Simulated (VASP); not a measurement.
# AcN (Pm-3m) in VASP: further runs

AcN is run at these levels: PBEsol; tasks: single point.

All numbers are computed with VASP 6.6.1; they aren't measurements. Logs are shortened: lines on timing, memory, paths and dates and some standing lists are left out, and cuts for length are marked.

**1. The cell of the first run**

Symmetry: Pm-3m, No. 221, cubic system. The conventional cell has a = 3.249 Å, b = 3.249 Å, c = 3.249 Å, α = 90.00°, β = 90.00°, γ = 90.00°. Ac (site symmetry m-3m) has 8 N at 2.81 Å and 6 Ac at 3.25 Å within 3.7 Å. N (site symmetry m-3m) has 8 Ac at 2.81 Å and 6 N at 3.25 Å within 3.7 Å.

**2. Single point, PBEsol (17.14 Å³/atom)**

Contents of INCAR:

```
PREC     = Accurate       # precision mode
ENCUT    = 600            # plane-wave cutoff, eV
EDIFF    = 1E-6           # SCF threshold, eV
ISMEAR   = 0              # smearing method
SIGMA    = 0.05           # smearing width, eV
LREAL    = F              # projectors in reciprocal space
LASPH    = T              # aspherical terms in the spheres
NELM     = 200            # most SCF steps
ALGO     = Normal         # electronic algorithm
ISIF     = 2              # what is computed and relaxed
LWAVE    = F              # write WAVECAR
LCHARG   = F              # write CHGCAR
GGA      = PS             # functional
NBANDS   = 15             # bands
GGA_COMPAT= F            
LMAXMIX  = 6              # l up to which the mixer works
```

Contents of KPOINTS:

```
Automatic mesh
0
Gamma
  6 6 6
```

Contents of POSCAR:

```
AcN
1.0
    3.2487020335      0.0000000000      0.0000000000
    0.0000000000      3.2487020335      0.0000000000
    0.0000000000      0.0000000000      3.2487020335
Ac N
1 1
Direct
    0.0000000000      0.0000000000      0.0000000000
    0.5000000000      0.5000000000      0.5000000000
```

Potentials or basis: VASP PAW PBE potentials, release 64 (Ac, N).

On the command line:

```sh
$ cat potpaw_PBE.64/Ac/POTCAR potpaw_PBE.64/N/POTCAR > POTCAR
$ mpirun -np 1 vasp_std > vasp.out
```

OUTCAR:

```text
PREC = Accurate
   ENCUT = 600
   EDIFF = 1E-6
   ISMEAR = 0
   LREAL = F
   LASPH = T
   NELM = 200
   ISIF = 2
   GGA = PS

 ion  position               nearest neighbor table
   1  0.000  0.000  0.000-
   2  0.500  0.500  0.500-

  LATTYP: Found a simple cubic cell.
 ALAT       =     3.2487020335

  Lattice vectors:

 A1 = (   3.2487020335,   0.0000000000,   0.0000000000)
 A2 = (   0.0000000000,   3.2487020335,   0.0000000000)
 A3 = (   0.0000000000,   0.0000000000,   3.2487020335)

Analysis of symmetry for initial positions (statically):
=====================================================================
 Subroutine PRICEL returns:
 Original cell was already a primitive cell.

 Routine SETGRP: Setting up the symmetry group for a
 simple cubic supercell.

 Subroutine GETGRP returns: Found 48 space group operations
 (whereof 48 operations were pure point group operations)
 out of a pool of 48 trial point group operations.

The static configuration has the point symmetry O_h .

Analysis of symmetry for dynamics (positions and initial velocities):
=====================================================================
 Subroutine PRICEL returns:
 Original cell was already a primitive cell.

 Routine SETGRP: Setting up the symmetry group for a
 simple cubic supercell.

 Subroutine GETGRP returns: Found 48 space group operations
 (whereof 48 operations were pure point group operations)
 out of a pool of 48 trial point group operations.

The dynamic configuration has the point symmetry O_h .

 Subroutine INISYM returns: Found 48 space group operations
 (whereof 48 operations are pure point group operations),
 and found     1 'primitive' translations

----------------------------------------------------------------------------------------

                                     Primitive cell

  volume of cell :      34.2870

  direct lattice vectors                    reciprocal lattice vectors
     3.248702033  0.000000000  0.000000000     0.307815241  0.000000000  0.000000000
     0.000000000  3.248702033  0.000000000     0.000000000  0.307815241  0.000000000
     0.000000000  0.000000000  3.248702033     0.000000000  0.000000000  0.307815241

  length of vectors
     3.248702033  3.248702033  3.248702033     0.307815241  0.307815241  0.307815241

  position of ions in fractional coordinates (direct lattice)
     0.000000000  0.000000000  0.000000000
     0.500000000  0.500000000  0.500000000

  ion indices of the primitive-cell ions
   primitive index   ion index
                 1           1
                 2           2

----------------------------------------------------------------------------------------

 KPOINTS: Automatic mesh

Automatic generation of k-mesh.
 Grid dimensions read from file:
 generate k-points for:    6    6    6

 Generating k-lattice:

  Cartesian coordinates                     Fractional coordinates (reciprocal lattice)
     0.051302540  0.000000000  0.000000000     0.166666667  0.000000000  0.000000000
     0.000000000  0.051302540  0.000000000     0.000000000  0.166666667  0.000000000
     0.000000000  0.000000000  0.051302540     0.000000000  0.000000000  0.166666667

  Length of vectors
     0.051302540  0.051302540  0.051302540

  Shift w.r.t. Gamma in fractional coordinates (k-lattice)
     0.000000000  0.000000000  0.000000000

 Subroutine IBZKPT returns following result:
 ===========================================

 Found     20 irreducible k-points:

 Following reciprocal coordinates:
            Coordinates               Weight
  0.000000  0.000000  0.000000      1.000000
  0.166667  0.000000  0.000000      6.000000
  0.333333  0.000000  0.000000      6.000000
  0.500000  0.000000  0.000000      3.000000
  0.166667  0.166667  0.000000     12.000000
  0.333333  0.166667  0.000000     24.000000
[... 12 lines left out ...]
  0.500000  0.500000  0.333333      6.000000
  0.500000  0.500000  0.500000      1.000000
   k-points           NKPTS =     20   k-points in BZ     NKDIM =     20   number of bands    NBANDS=     15
   number of dos      NEDOS =    301   number of ions     NIONS =      2
   total plane-waves  NPLWV =  21952
   dimension x,y,z NGX =    28 NGY =   28 NGZ =   28
   dimension x,y,z NGXF=    56 NGYF=   56 NGZF=   56
   ions per type =               1   1
   NGX,Y,Z   is equivalent  to a cutoff of  14.33, 14.33, 14.33 a.u.
   NGXF,Y,Z  is equivalent  to a cutoff of  28.66, 28.66, 28.66 a.u.
 SYSTEM =  unknown system
   PREC   = accura    normal or accurate (medium, high low for compatibility)
   ISTART =      0    job   : 0-new  1-cont  2-samecut
   ICHARG =      2    charge: 1-file 2-atom 10-const
   ISPIN  =      1    spin polarized calculation?
   LNONCOLLINEAR =      F non collinear calculations
   LSORBIT =      F    spin-orbit coupling
   LASPH  =      T    aspherical Exc in radial PAW
   ENCUT  =  600.0 eV  44.10 Ry    6.64 a.u.   6.49  6.49  6.49*2*pi/ulx,y,z
   NELM   =    200;   NELMIN=  2; NELMDL= -5     # of ELM steps
   EDIFF  = 0.1E-05   stopping-criterion for ELM
   LREAL  =      F    real-space projection
   EDIFFG = 0.1E-04   stopping-criterion for IOM
   NSW    =      0    number of steps for IOM
   IBRION =     -1    ionic relax: 0-MD 1-quasi-New 2-CG
   NFREE  =      0    steps in history (QN), initial steepest desc. (CG)
   ISIF   =      2    stress and relaxation
   ISYM   =      2    0-nonsym 1-usesym 2-fastsym
   POTIM  = 0.5000    time-step for ionic-motion
   TEBEG  =    0.0;   TEEND  =   0.0 temperature during run
   PSTRESS=    0.0 pullay stress
   NELECT =      16.0000    total number of electrons
   NUPDOWN=      -1.0000    fix difference up-down
   EMIN   =  10.00;   EMAX   =-10.00  energy-range for DOS
   EFERMI =   0.00;   METHOD = LEGACY
   ISMEAR =     0;   SIGMA  =   0.05  broadening in eV -4-tet -1-fermi 0-gaus
   EFERMI_NEDOS =   21; number of points for ismear=-14 and -15
   IALGO  =     38    algorithm
   IMIX   =      4    mixing-type and parameters
     AMIX     =   0.40;   BMIX     =  1.00
     AMIX_MAG =   1.60;   BMIX_MAG =  1.00
  volume/ion in A,a.u.               =      17.14       115.69
  Fermi-wavevector in a.u.,A,eV,Ry     =   1.269809  2.399590 21.938224  1.612414
  Thomas-Fermi vector in A             =   2.402830
   LORBIT       =      0    0 simple, 1 ext, 2 COOP (PROOUT), +10 PAW based schemes
   GGA     = PS    functional components
   LHFCALC =     F    Hartree Fock is set to
   AEXX    =    0.0000 exact exchange contribution
   IVDW    =     0    specifies the selected vdW correction
   LEPSILON=     F    determine dielectric tensor
   LRPA    =     F    only Hartree local field effects (RPA)
 non-spin polarized calculation
 Gauss-broadening in eV      SIGMA  =   0.05
  energy-cutoff  :      600.00
  volume of cell :       34.29
 maximum number of plane-waves:      1189
 NGX is ok and might be reduce to    28
   NGX = 13   NGY = 13   NGZ = 13

 number of electron      16.0000002 magnetization

 Free energy of the ion-electron system (eV)
  ---------------------------------------------------
  ext. energy  EPLUGINS =         0.00000000
  ---------------------------------------------------
  free energy    TOTEN  =       -14.38271683 eV

  energy without entropy =      -14.38118305  energy(sigma->0) =      -14.38194994

 E-fermi :   8.5827     XC(G=0): -11.9588

 val. band max:        8.5752972280   @ k =   0.1667   0.0000   0.0000
 cond. band min:       8.8763703860   @ k =   0.0000   0.0000   0.0000
 fundamental gap:      0.3010731580
 Fermi energy:         8.5827422477

 k-point     1 :       0.0000    0.0000    0.0000
  band No.  band energies     occupation
      1     -25.9478      2.00000
      2      -4.2732      2.00000
      3      -4.2732      2.00000
      4      -4.2732      2.00000
      5      -3.8415      2.00000
      6       8.2089      2.00000
      7       8.2089      2.00000
      8       8.8764      0.00000
      9       8.8764      0.00000
     10       8.8764      0.00000
     11      12.9593      0.00000
     12      14.5207      0.00000
     13      14.5207      0.00000
     14      14.5207      0.00000
     15      16.4979      0.00000

 k-point     2 :       0.1667    0.0000    0.0000
  band No.  band energies     occupation
      1     -25.8662      2.00000
      2      -6.0002      2.00000
      3      -4.1538      2.00000
      4      -4.1538      2.00000
      5      -2.6634      2.00000
      6       7.4198      2.00000
      7       8.4365      1.99996
      8       8.5753      1.16678
      9       8.5753      1.16678
     10       9.7787      0.00000
     11      14.0067      0.00000
     12      14.4449      0.00000
     13      14.4913      0.00000
     14      14.4913      0.00000
     15      16.2613      0.00000

 k-point     3 :       0.3333    0.0000    0.0000
  band No.  band energies     occupation
      1     -25.6963      2.00000
      2      -7.7026      2.00000
      3      -3.9007      2.00000
      4      -3.9007      2.00000
      5      -1.7902      2.00000
      6       5.6511      2.00000
      7       7.9236      2.00000
      8       7.9236      2.00000
      9       9.0283      0.00000
     10      12.4880      0.00000
     11      12.8838      0.00000
     12      14.6836      0.00000
     13      14.6836      0.00000
     14      15.7173      0.00000
     15      15.9089      0.00000
[... 271 lines left out ...]
 k-point    19 :       0.5000    0.5000    0.3333
  band No.  band energies     occupation
      1     -25.0554      2.00000
      2      -6.6415      2.00000
      3      -6.6415      2.00000
      4      -5.8223      2.00000
      5      -2.9972      2.00000
      6       5.0861      2.00000
      7       5.0861      2.00000
      8       5.1112      2.00000
      9      14.5915      0.00000
     10      14.9964      0.00000
     11      14.9964      0.00000
     12      15.1105      0.00000
     13      16.0388      0.00000
     14      16.0388      0.00000
     15      16.6585      0.00000

 k-point    20 :       0.5000    0.5000    0.5000
  band No.  band energies     occupation
      1     -24.9748      2.00000
      2      -6.4643      2.00000
      3      -6.4643      2.00000
      4      -6.4643      2.00000
      5      -2.7927      2.00000
      6       4.4017      2.00000
      7       4.4017      2.00000
      8       4.4017      2.00000
      9      15.1441      0.00000
     10      15.1441      0.00000
     11      15.1441      0.00000
     12      15.9204      0.00000
     13      16.5743      0.00000
     14      16.6026      0.00000
     15      16.7884      0.00000

------------------------ aborting loop because EDIFF is reached ----------------------------------------

  FORCE on cell =-STRESS in cart. coord.  units (eV):
  Direction    XX          YY          ZZ          XY          YZ          ZX
  --------------------------------------------------------------------------------------
  -------------------------------------------------------------------------------------
  Total        0.0133956      0.0133956      0.0133956      0.0000000      0.0000000     -0.0000000
  in kB        0.6259554      0.6259554      0.6259554      0.0000000      0.0000000     -0.0000000
  external PRESSURE =       0.6259554 kB  Pullay stress =       0.0000000 kB

 VOLUME and BASIS-vectors are now :
 -----------------------------------------------------------------------------
  energy-cutoff  :      600.00
  volume of cell :       34.29
      direct lattice vectors                 reciprocal lattice vectors
     3.248702033  0.000000000  0.000000000     0.307815241  0.000000000  0.000000000
     0.000000000  3.248702033  0.000000000     0.000000000  0.307815241  0.000000000
     0.000000000  0.000000000  3.248702033     0.000000000  0.000000000  0.307815241

 POSITION                                       TOTAL-FORCE (eV/Angst)
 -----------------------------------------------------------------------------------
      0.00000      0.00000      0.00000         0.000000      0.000000      0.000000
      1.62435      1.62435      1.62435         0.000000      0.000000      0.000000
 -----------------------------------------------------------------------------------
    total drift:                                0.000000      0.000000      0.000000

  FREE ENERGIE OF THE ION-ELECTRON SYSTEM (eV)
  ---------------------------------------------------
  free  energy   TOTEN  =       -14.3827168331 eV

  energy  without entropy=      -14.3811830520  energy(sigma->0) =      -14.38194994
```

Wall time 10 s (1 thread of AMD EPYC 9R45 (Zen 5), shared host); peak memory 0.14 GiB.

What came out:

| Item | Value |
| --- | --- |
| Free energy | -14.3827 eV |
| Pressure | 0.1 GPa |
| Band gap on the k mesh | zero (bands 8 and 9 overlap by 0.30 eV) |

Caveat: the PAW data sets were made with another functional, which shifts forces and pressure a little; spin-orbit coupling is left out, which moves the levels of the heavy elements.

**3. Single point, PBEsol (17.82 Å³/atom)**

This run uses another cell than the first one, of 17.82 Å³/atom.

Contents of INCAR:

```
PREC = Accurate ; ENCUT = 600
EDIFF = 1E-6 ; ISMEAR = 0
SIGMA = 0.05 ; LREAL = False
LASPH = True ; NELM = 200
ALGO = Normal ; ISIF = 2
LWAVE = False ; LCHARG = True
GGA = PS ; LELF = True
LVHAR = True ; NBANDS = 15
GGA_COMPAT = False ; LMAXMIX = 6
```

Contents of KPOINTS:

```
regular mesh
0
Gamma
  6 6 6
```

Contents of POSCAR:

```
AcN
1.0
    3.2909623105      0.0000000000      0.0000000000
    0.0000000000      3.2909623105      0.0000000000
    0.0000000000      0.0000000000      3.2909623105
Ac N
1 1
Direct
    0.0000000000      0.0000000000      0.0000000000
    0.5000000000      0.5000000000      0.5000000000
```

Potentials or basis: VASP PAW PBE potentials, release 64 (Ac, N).

On the command line:

```sh
$ cat potpaw_PBE.64/Ac/POTCAR potpaw_PBE.64/N/POTCAR > POTCAR
$ mpirun -np 1 vasp_std > vasp.out
```

OUTCAR:

```text
PREC = Accurate
   ENCUT = 600
   EDIFF = 1E-6
   ISMEAR = 0
   LREAL = False
   LASPH = True
   NELM = 200
   ISIF = 2
   GGA = PS

 ion  position               nearest neighbor table
   1  0.000  0.000  0.000-
   2  0.500  0.500  0.500-

  LATTYP: Found a simple cubic cell.
 ALAT       =     3.2909623105

  Lattice vectors:

 A1 = (   3.2909623105,   0.0000000000,   0.0000000000)
 A2 = (   0.0000000000,   3.2909623105,   0.0000000000)
[... 537 lines left out ...]
     15      16.0734      0.00000

------------------------ aborting loop because EDIFF is reached ----------------------------------------

  FORCE on cell =-STRESS in cart. coord.  units (eV):
  Direction    XX          YY          ZZ          XY          YZ          ZX
  --------------------------------------------------------------------------------------
  -------------------------------------------------------------------------------------
  Total       -0.9543612     -0.9543612     -0.9543612      0.0000000      0.0000000     -0.0000000
  in kB      -42.8997373    -42.8997373    -42.8997373      0.0000000      0.0000000     -0.0000000
  external PRESSURE =     -42.8997373 kB  Pullay stress =       0.0000000 kB

 VOLUME and BASIS-vectors are now :
 -----------------------------------------------------------------------------
  energy-cutoff  :      600.00
  volume of cell :       35.64
      direct lattice vectors                 reciprocal lattice vectors
     3.290962310  0.000000000  0.000000000     0.303862489  0.000000000  0.000000000
     0.000000000  3.290962310  0.000000000     0.000000000  0.303862489  0.000000000
     0.000000000  0.000000000  3.290962310     0.000000000  0.000000000  0.303862489

 POSITION                                       TOTAL-FORCE (eV/Angst)
 -----------------------------------------------------------------------------------
      0.00000      0.00000      0.00000         0.000000      0.000000      0.000000
      1.64548      1.64548      1.64548         0.000000      0.000000      0.000000
 -----------------------------------------------------------------------------------
    total drift:                                0.000000      0.000000      0.000000

  FREE ENERGIE OF THE ION-ELECTRON SYSTEM (eV)
  ---------------------------------------------------
  free  energy   TOTEN  =       -14.3653812389 eV

  energy  without entropy=      -14.3638375336  energy(sigma->0) =      -14.36460939
```

Wall time 10 s (1 thread of AMD EPYC 9R45 (Zen 5), shared host); peak memory 0.14 GiB.

Results:

```yaml
Free_energy: -14.3654 eV
Pressure: -4.3 GPa
Band_gap_on_the_k_mesh: zero (bands 8 and 9 overlap by 0.28 eV)
```

Levels at points of the mesh, in eV from the Fermi level:
```csv
k point,band 5,band 6,band 7,band 8,band 9,band 10,band 11,band 12
"(0.00, 0.00, 0.00)",-12.32,-0.32,-0.32,0.27,0.27,0.27,3.90,5.86
"(0.50, 0.00, 0.00)",-10.10,-3.63,-0.92,-0.92,0.88,3.66,5.28,6.21
"(0.50, 0.50, 0.00)",-11.95,-0.80,-0.80,-0.25,1.45,2.84,5.34,5.34
"(0.50, 0.50, 0.50)",-11.29,-3.98,-3.98,-3.98,6.40,6.40,6.40,7.14
```

Caveat: the cell stands under tension; the PAW data sets were made with another functional, which shifts forces and pressure a little; spin-orbit coupling is left out, which moves the levels of the heavy elements.

(Continued in part 2 of 2.)

The gap in the log of VASP goes by the Fermi energy; the results here count the filled bands.